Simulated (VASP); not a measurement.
A run of VASP 6.6.1 is set up as follows.

Contents of INCAR:

```
PREC = Accurate
ENCUT = 520
EDIFF = 1E-6
ISMEAR = 0
SIGMA = 0.1
LREAL = F
LASPH = T
NELM = 150
ALGO = Fast
ISIF = 2
LWAVE = F
LCHARG = F
ISPIN = 2
MAGMOM = 1 0 0
LORBIT = 11
LMAXMIX = 4
LDIPOL = T
IDIPOL = 3
DIPOL = 0.5 0.5 0.500
GGA = PE
IVDW = 12
NBANDS = 24
```

Contents of KPOINTS:

```
Automatic mesh
0
Gamma
  6 6 1
```

POSCAR

```
TeMoS
1.0
    3.5581462400      0.0000000000      0.0000000000
   -1.7790731200      3.0814450342      0.0000000000
    0.0000000000      0.0000000000     32.0000000000
Mo S Te
1 1 1
Direct
    0.0000000000      0.0000000000      0.5000000000
    0.3333333333      0.6666666667      0.5521947692
    0.3333333333      0.6666666667      0.4478052308
```

Potentials or basis: VASP PAW PBE potentials, release 64 (Mo_sv, S, Te).

Command:

```console
$ cat potpaw_PBE.64/Mo_sv/POTCAR potpaw_PBE.64/S/POTCAR potpaw_PBE.64/Te/POTCAR > POTCAR
$ mpirun -np 1 vasp_std > vasp.out
```

Problem. Estimate the band gap on the k mesh.

Solution. 0.83 eV, indirect (least direct gap 0.98 eV).

Problem. Predict the largest force.

Solution. 4.245 eV/Å.

Problem. What does it give for the dispersion energy per atom?

Solution. -0.317 eV.

Problem. Estimate the net moment.

Solution. 0.00 μB per cell.

Forces in eV/Å, atoms in the order of the input:
```
Mo   0.000  0.000  4.245
S    0.000  0.000 -2.485
Te   0.000  0.000 -1.760
```

Caveat: spin-orbit coupling is left out, which moves the levels of the heavy elements.

Run time: the PBE+D3(BJ) single point behind this (3 atoms in its input) needed 3.5 min (wall time) on one MPI rank of Intel Xeon 6975P-C (Granite Rapids). The host was shared with other jobs.
